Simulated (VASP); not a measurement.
# HgGe with LDA: from relaxation to properties

Aim: relax HgGe, then compute properties on the relaxed cell. The steps: rough relaxation of the start cell, full relaxation (LDA), second relaxation, density, ELF and potential (LDA), band structure (LDA), total and projected DOS (LDA), bands along the symmetry lines (TB-mBJ) and vibrations at Γ (LDA). The cell is invented: it takes the structure of a Materials Project entry for MgZr (space group 166 there), with all of its atoms replaced by other elements, volume scaled by an estimate. It may not be a known or stable phase. The atoms of the start are displaced at random from the sites of a R-3m cell.

Program: VASP 6.6.1. Level of theory: LDA; plane waves and PAW (Hg, Ge_d), in the first sound run; inputs show where later runs differ. Results are calculated unless marked as measured.

### 1. The structure

Before any relaxation, the start is as follows. The structure is monoclinic, space group Cm (No. 8). That holds within 0.01 Å; VASP, at its tighter tolerance, finds 1 operation. The conventional cell has a = 4.977 Å, b = 2.874 Å, c = 5.441 Å, α = 90.00°, β = 107.75°, γ = 90.00°. Nearest to Hg lie 6 Hg at 2.87 Å and 6 Ge at 3.06 to 3.09 Å. Nearest to Ge lie 6 Ge at 2.87 Å and 6 Hg at 3.06 to 3.09 Å. It derives from MgZr. it takes the structure of a Materials Project entry for MgZr (space group 166 there), with all of its atoms replaced by other elements, volume scaled by an estimate. Farther neighbours are not listed. That group holds within 0.01 Å; judged at 0.001 Å it is P1 (No. 1).

### 2. Rough relaxation of the start cell

The start is only an estimate, so a cheap relaxation brings it near a minimum before any careful run. LDA, the lowest rung, knows the local density alone.

Contents of INCAR:

```
SYSTEM = HgGe
PREC = Normal
ENCUT = 410
EDIFF = 1E-05
NELM = 60
ISMEAR = -1
SIGMA = 0.05
LREAL = .FALSE.
ALGO = Fast
GGA = CA
NBANDS = 19
LORBIT = 11
LWAVE = .FALSE.
LCHARG = .FALSE.
IBRION = 2
NSW = 40
ISIF = 3
EDIFFG = -0.04
```

Contents of POSCAR:

```
HgGe
1.0
    1.4367650000      0.8295170000      5.1816550000
   -1.4367650000      0.8295170000      5.1816550000
    0.0000000000     -1.6590340000      5.1816550000
Hg Ge
1 1
Direct
   -0.0025780000     -0.0035850000      0.0071270000
    0.5023480000      0.5026560000      0.4947040000
```

Contents of KPOINTS:

```
Automatic mesh
0
Gamma
7 7 7
0 0 0
```

Potentials, in the order of the species: Hg and Ge_d (LDA family, release 64).

Run with:

```
> mpirun -np 1 vasp_std
```

The log of the run:

```text
[banner, memory and clock lines left out]
running    1 mpi-ranks, on    1 nodes
 distrk:  each k-point on    1 cores,    1 groups
 distr:  one band on    1 cores,    1 groups

 POSCAR found type information on POSCAR HgGe
 POSCAR found :  2 types and       2 ions
 LDA part: xc-table for (Slater(with rela. corr.)+CA(PZ))
 , standard interpolation
 POSCAR, INCAR and KPOINTS ok, starting setup
 FFT: planning ... GRIDC
 FFT: planning ... GRID_SOFT
 FFT: planning ... GRID
 WAVECAR not read
 entering main loop
       N       E                     dE             d eps       ncg     rms          rms(c)
DAV:   1     0.179074609347E+03    0.17907E+03   -0.12131E+04  7590   0.285E+03
DAV:   2     0.107352885099E+02   -0.16834E+03   -0.16256E+03  6625   0.532E+02
DAV:   3    -0.574005724716E+01   -0.16475E+02   -0.16336E+02  7325   0.116E+02
DAV:   4    -0.607222213507E+01   -0.33216E+00   -0.33198E+00  7345   0.164E+01
DAV:   5    -0.607560005581E+01   -0.33779E-02   -0.33778E-02  7066   0.188E+00    0.727E+00
RMM:   6    -0.566214751653E+01    0.41345E+00   -0.66665E-01  7155   0.538E+00    0.685E+00
RMM:   7    -0.564465280059E+01    0.17495E-01   -0.26252E-02  7838   0.178E+00    0.372E+00
RMM:   8    -0.563685246864E+01    0.78003E-02   -0.86088E-03  7241   0.106E+00    0.306E-01
RMM:   9    -0.563655265377E+01    0.29981E-03   -0.11433E-03  7371   0.363E-01    0.493E-02
WARNING in EDDRMM: call to ZHEGV failed, returncode =   6  3     14
RMM:  10    -0.563655764771E+01   -0.49939E-05   -0.15673E-04  7716   0.146E-01    0.417E-02
RMM:  11    -0.563656019137E+01   -0.25437E-05   -0.37871E-05  5550   0.576E-02
   1 F= -.56365602E+01 E0= -.56337426E+01  d E =-.563656E+01
 curvature:   0.00 expect dE= 0.000E+00 dE for cont linesearch  0.000E+00
 trial: gam= 0.00000 g(F)=  0.568E-04 g(S)=  0.281E+00 ort = 0.000E+00 (trialstep = 0.100E+01)
 search vector abs. value=  0.281E+00
 bond charge predicted
       N       E                     dE             d eps       ncg     rms          rms(c)
DAV:   1    -0.105797829261E+02   -0.49432E+01   -0.91698E+01  7388   0.160E+02    0.189E+01
RMM:   2    -0.661924910558E+01    0.39605E+01   -0.71634E+00  7045   0.333E+01    0.838E+00
RMM:   3    -0.598375905680E+01    0.63549E+00   -0.11560E+00  7139   0.122E+01    0.670E+00
RMM:   4    -0.571835264954E+01    0.26541E+00   -0.33270E-01  7498   0.494E+00    0.115E+00
RMM:   5    -0.570783892985E+01    0.10514E-01   -0.64922E-02  7637   0.223E+00    0.330E-01
RMM:   6    -0.570872027654E+01   -0.88135E-03   -0.95027E-03  7598   0.900E-01    0.202E-01
RMM:   7    -0.570899617220E+01   -0.27590E-03   -0.22325E-03  7552   0.454E-01    0.130E-01
RMM:   8    -0.570902284809E+01   -0.26676E-04   -0.65666E-04  7661   0.237E-01    0.140E-02
RMM:   9    -0.570903613391E+01   -0.13286E-04   -0.13402E-04  6384   0.904E-02    0.232E-02
RMM:  10    -0.570904143259E+01   -0.52987E-05   -0.32920E-05  5157   0.530E-02
   2 F= -.57090414E+01 E0= -.57053740E+01  d E =-.724812E-01
[... from here on, the cycles between the ionic steps are left out ...]
   3 F= -.57283594E+01 E0= -.57256799E+01  d E =-.917992E-01
   4 F= -.57283940E+01 E0= -.57257524E+01  d E =-.918338E-01
[...]
WARNING in EDDRMM: call to ZHEGV failed, returncode =   6  3      6
   5 F= -.57332643E+01 E0= -.57299098E+01  d E =-.487024E-02
   6 F= -.57347291E+01 E0= -.57310737E+01  d E =-.633503E-02
   7 F= -.57347498E+01 E0= -.57310980E+01  d E =-.635581E-02
   8 F= -.57352294E+01 E0= -.57314856E+01  d E =-.683534E-02
 curvature:  -0.84 expect dE=-0.793E-03 dE for cont linesearch -0.294E-04
 ZBRENT: interpolating
 opt :   1.9198  next Energy=    -5.735266 (dE=-0.687E-02)
 bond charge predicted
       N       E                     dE             d eps       ncg     rms          rms(c)
DAV:   1    -0.573601271635E+01   -0.78456E-03   -0.20959E-02  7087   0.131E+00    0.161E-01
RMM:   2    -0.573543598201E+01    0.57673E-03   -0.58221E-04  7368   0.250E-01    0.868E-02
RMM:   3    -0.573523397773E+01    0.20200E-03   -0.16399E-04  7334   0.112E-01    0.340E-02
RMM:   4    -0.573520740556E+01    0.26572E-04   -0.49443E-05  6529   0.599E-02    0.946E-03
RMM:   5    -0.573520731876E+01    0.86798E-07   -0.58860E-06  4274   0.239E-02
   9 F= -.57352073E+01 E0= -.57314618E+01  d E =-.681330E-02
 curvature:  -1.05 expect dE=-0.329E-03 dE for cont linesearch -0.125E-04
 trial: gam= 0.02745 g(F)=  0.675E-05 g(S)=  0.307E-03 ort = 0.288E-03 (trialstep = 0.113E+01)
 search vector abs. value=  0.335E-03
 reached required accuracy - stopping structural energy minimisation
```

The job ended after 9.1 min (1 MPI rank of Intel Xeon Platinum 8375C at 2.90GHz (Ice Lake), shared host; peak memory 0.22 GiB).

Lines that name or quote the potential files are left out of all logs, and their timing lines are given in words.

From OUTCAR (step 2):

```text
ion  position               nearest neighbor table
   1  0.997  0.996  0.007-   2 3.06   2 3.06   2 3.07   2 3.09   2 3.09   2 3.09
   2  0.502  0.503  0.495-   1 3.06   1 3.06   1 3.07   1 3.09   1 3.09   1 3.09

  LATTYP: Found a trigonal (rhomboedric) cell.
 ALAT       =     5.4407665505
 COS(alpha) =     0.8605297605

 Subroutine GETGRP returns: Found  1 space group operations
 (whereof  1 operations were pure point group operations)

The static configuration has the point symmetry C_1 .

 Found    172 irreducible k-points:

   k-points           NKPTS =    172   k-points in BZ     NKDIM =    172   number of bands    NBANDS=     19

   dimension x,y,z NGX =    28 NGY =   28 NGZ =   28
   dimension x,y,z NGXF=    56 NGYF=   56 NGZF=   56

   ENCUT  =  410.0 eV  30.13 Ry    5.49 a.u.   8.98  8.98  8.98*2*pi/ulx,y,z

   NELECT =      26.0000    total number of electrons

 k-points in reciprocal lattice and weights: Automatic mesh
   0.00000000  0.00000000  0.00000000       0.003
   0.14285714  0.00000000 -0.00000000       0.006
   0.00000000  0.14285714 -0.00000000       0.006
  -0.00000000 -0.00000000  0.14285714       0.006
   0.28571429  0.00000000 -0.00000000       0.006
   0.00000000  0.28571429 -0.00000000       0.006
  -0.00000000 -0.00000000  0.28571429       0.006
   0.42857143 -0.00000000 -0.00000000       0.006
  -0.00000000  0.42857143 -0.00000000       0.006
[...]
0.42857143 -0.42857143  0.42857143       0.006
   0.42857143  0.42857143 -0.42857143       0.006

 average (electrostatic) potential at core
       1 -39.0197       2 -75.1759

 E-fermi :   5.1823

 k-point     1 :       0.0000    0.0000    0.0000
  band No.  band energies     occupation
    ...
      9      -2.5023      2.00000
     10      -1.5266      2.00000
     11      -1.5266      2.00000
     12       0.4286      2.00000
     13       0.7339      2.00000
     14      12.5833      0.00000
     15      12.5836      0.00000
     16      16.0039      0.00000
     17      18.2067      0.00000
     18      18.8306      0.00000
    ...

 k-point     2 :       0.1429    0.0000   -0.0000
  band No.  band energies     occupation
    ...
      9      -2.2287      2.00000
     10      -1.9995      2.00000
     11      -1.5851      2.00000
     12       0.3779      2.00000
     13       1.8665      2.00000
     14       9.6861      0.00000
     15      11.7042      0.00000
     16      15.3727      0.00000
     17      16.1998      0.00000
     18      17.2300      0.00000
    ...

 k-point     3 :       0.0000    0.1429   -0.0000
  band No.  band energies     occupation
    ...
      9      -2.2287      2.00000
     10      -1.9995      2.00000
     11      -1.5851      2.00000
     12       0.3780      2.00000
     13       1.8664      2.00000
     14       9.6860      0.00000
     15      11.7044      0.00000
     16      15.3728      0.00000
     17      16.1998      0.00000
     18      17.2299      0.00000
    ...

  Total        0.0780382      0.0783788      0.0219480     -0.0000935     -0.0010478     -0.0000878
  in kB        3.1279502      3.1416051      0.8797257     -0.0037476     -0.0419974     -0.0035203
  external PRESSURE =       2.3830937 kB  Pullay stress =       0.0000000 kB

  energy-cutoff  :      410.00
  volume of cell :       39.97
      direct lattice vectors                 reciprocal lattice vectors
     1.500390242  0.866004720  5.125549914     0.333243381  0.192400071  0.065043853
    -1.500426118  0.866013126  5.125558693    -0.333241922  0.192398206  0.065041835
    -0.000010665 -1.732797981  5.125680523    -0.000000888 -0.384788801  0.065013561

 POSITION                                       TOTAL-FORCE (eV/Angst)
 -----------------------------------------------------------------------------------
      0.00151      1.71379     10.25406         0.000142     -0.002389     -0.008013
     -0.00052      0.01367      7.68888        -0.000142      0.002389      0.008013
 -----------------------------------------------------------------------------------
    total drift:                               -0.000034      0.000840      0.000824

  FREE ENERGIE OF THE ION-ELECTRON SYSTEM (eV)
  ---------------------------------------------------
  free  energy   TOTEN  =        -5.7352073188 eV

  energy  without entropy=       -5.7277162116  energy(sigma->0) =       -5.73146177

 reached required accuracy - stopping structural energy minimisation

 total charge
# of ion       s       p       d       tot
------------------------------------------
    1        0.847   0.377   9.315  10.539
    2        1.299   0.858  10.010  12.167
--------------------------------------------------
tot          2.146   1.235  19.324  22.706

[... 3 further parts left out ...]
```

CONTCAR:

```
HgGe
   1.00000000000000
     1.5003902422859312    0.8660047201982208    5.1255499139181886
    -1.5004261175376186    0.8660131263005660    5.1255586925266670
    -0.0000106645642515   -1.7327979814166403    5.1256805231368290
  Hg              Ge
     1     1
Direct
     0.9971984510101621    0.9961701536810121    0.0072076891110891
     0.5025715489898359    0.5029008463189886    0.4946233108889066
```

The k-mesh is coarse for a metal. This relaxation is a rough one on cheap settings, only to bring the start near its minimum.

Relaxation path:

```tsv
step	energy less that of the first step (eV)	largest force (eV/Å)	pressure (GPa)	volume (Å³)
1	0.0000	0.0243	7.90	37.05
2	-0.0725	0.0086	-3.69	42.15
3	-0.0918	0.0142	-0.51	40.45
4	-0.0918	0.0139	-0.41	40.38
5	-0.0967	0.0086	-0.02	40.18
6	-0.0982	0.0063	-0.27	40.07
7	-0.0982	0.0024	0.68	39.83
8	-0.0987	0.0101	0.46	39.94
9	-0.0986	0.0084	0.24	39.97
```

```tsv
cell as run	before	after	change
a (Å)	5.441	5.410	-0.6 %
b (Å)	5.441	5.410	-0.6 %
c (Å)	5.441	5.411	-0.6 %
α (°)	30.62	32.20	+5.1 %
β (°)	30.62	32.20	+5.1 %
γ (°)	30.62	32.20	+5.1 %
volume (Å³/atom)	18.53	19.99	+7.9 %
```

The relaxed structure:

```
Hg Ge
1.0
     1.50039    0.86600    5.12555
    -1.50043    0.86601    5.12556
    -0.00001   -1.73280    5.12568
Hg Ge
1 1
Direct
  0.99720 0.99617 0.00721
  0.50257 0.50290 0.49462
```

This step gave:

```yaml
electrons: 26
bands: 19
irreducible_k_points: 172
symmetry_operations: 1
free_energy_toten: -5.735 eV
energy_at_zero_smearing: -5.731 eV
fermi_energy: 5.182 eV
pressure: 0.2383 GPa
metallic: yes
scf_cycles_over_all_ionic_steps: 61
```

It ends with a largest force of 0.008 eV/Å and a pressure of 0.24 GPa.

(Continued in part 2 of 5.)

[Lines on the potential files, build, host, timing and source positions are cut from VASP's logs without a mark.]

[Logs are printed without paths, hosts, clocks, repeated set-up lines and the standing remarks that a program may print on its own settings, such as how far it seeks lower states.]

[Hosts, paths, dates, database ids (printed as entryN), source tags and the programs' standing remarks are cut or masked in the printed files.]

[A measured line is paired with the nearest computed mode of its activity, which favours agreement.]

[In band tables of VASP the shares of atoms and orbitals are scaled to a sum of 1 inside the atoms' spheres.]
